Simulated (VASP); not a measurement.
A cell of ZrN (rock salt) near equilibrium:

```yaml
crystal:
  lattice:
    - [0.00000, 2.29784, 2.29784]
    - [2.29784, 0.00000, 2.29784]
    - [2.29784, 2.29784, 0.00000]
  atoms:
    - { symbol: Zr, position: [0.00000, 0.00000, 0.00000] }
    - { symbol: N, position: [0.50000, 0.50000, 0.50000] }
```

Computed with PBE GGA, VASP's PBE PAW potentials (set 64) (plane waves; VASP).

```json
[
 {"run": "as it is", "ΔE (meV/atom)": "0.0", "σxx": "-0.09", "σyy": "-0.09", "σzz": "-0.09", "largest shear component, with its sign (GPa)": "0.00"},
 {"run": "after one change", "ΔE (meV/atom)": "9.6", "σxx": "12.67", "σyy": "1.79", "σzz": "1.79", "largest shear component, with its sign (GPa)": "0.00"}
]
```
Stress is in GPa, positive when the cell is compressed.

**Question.** Which change was made?
A. uniaxial strain of +4.0 % along z
B. isotropic strain of +1.0 %
C. uniaxial strain of +0.5 % along x
D. uniaxial strain of -2.0 % along x

**Answer.** D, uniaxial strain of -2.0 % along x

The compound is ZrN in the rock salt structure. The electron count is odd and the run is not spin-polarised, which forces a metal.
